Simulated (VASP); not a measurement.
**BaAlH4: single point with PBE**

The system is BaAlH4.

```xyz
12
Lattice="-0.0572 5.5052 0.0018 5.4380 -0.0572 -0.0016 2.6922 2.7218 -6.4277" Properties=species:S:1:pos:R:3 pbc="T T T"
Ba    2.7191    4.1036   -4.7448
Ba    5.4201    3.9199   -1.5601
H     6.6436    7.4897   -5.7471
H     1.9533    2.8806   -2.7493
H     3.9915    6.3351   -6.0472
H     3.4192    5.3719   -2.7999
H     0.9142    0.6030   -0.6172
H     5.7659    5.2377   -3.5837
H     4.0716    1.8929   -0.4050
H     4.9190    2.5835   -3.6023
Al    5.1635    6.6816   -4.7829
Al    2.5158    1.3677   -1.2840
```

The cell was built by a generator and needn't be a form met in nature.

```
Program             : VASP 6.6.1
Task                : single point
Functional          : PBE
Potentials or basis : VASP PAW PBE potentials, release 64 (Ba_sv, H, Al)
Cutoff              : 520 eV
k mesh              : 4 × 4 × 3
Occupations         : fermi-dirac, width 0.1 eV
Spin                : no spin polarisation
```

- Pressure: -2.9 GPa
- Largest force: 1.722 eV/Å
- Band gap on the k mesh: none (metal or under the smearing width)

Forces on the atoms (eV/Å):
```
Ba  -0.192 -0.112 -0.365
Ba  -0.699  0.104  0.024
H   -1.000 -0.696  0.601
H    0.302 -0.788  0.781
H    0.789 -0.270  1.130
H   -0.254  0.873  0.926
H    0.618  0.275 -0.097
H   -0.048  1.004 -1.398
H   -0.541 -0.127 -0.400
H   -0.129 -0.875 -1.122
Al   0.960  0.658  0.596
Al   0.196 -0.047 -0.676
```

Stress tensor (GPa, compression positive):
```
-3.22  0.87  0.75
 0.87 -3.52  0.67
 0.75  0.67 -1.87
```

Levels at points of the mesh, in eV from the Fermi level:
| k point | band 13 | band 14 | band 15 | band 16 | band 17 | band 18 | band 19 | band 20 | band 21 | band 22 |
| --- | --- | --- | --- | --- | --- | --- | --- | --- | --- | --- |
| (0.00, 0.00, 0.00) | -4.38 | -4.07 | -3.79 | -3.32 | -0.59 | -0.20 | 0.52 | 0.90 | 1.11 | 1.60 |
| (0.50, 0.00, 0.00) | -4.66 | -4.31 | -3.89 | -3.31 | -0.18 | 0.23 | 0.38 | 0.89 | 1.71 | 1.78 |
| (0.00, 0.50, 0.00) | -4.82 | -4.39 | -3.66 | -3.34 | -0.20 | 0.20 | 1.04 | 1.10 | 1.47 | 1.83 |
| (0.50, 0.50, 0.00) | -4.58 | -4.35 | -3.97 | -3.55 | 0.15 | 0.35 | 0.75 | 1.53 | 1.90 | 2.16 |

Run time: 110 s on 1 thread of Intel(R) Xeon(R) 6975P-C (Granite Rapids), with other jobs on the host, peak memory 0.38 GiB.

Caveat: forces of over 1 eV/Å show positions far from the minimum, so gaps and moduli don't describe the material at rest. The run has no spin-orbit coupling, so splittings on Ba are missing.
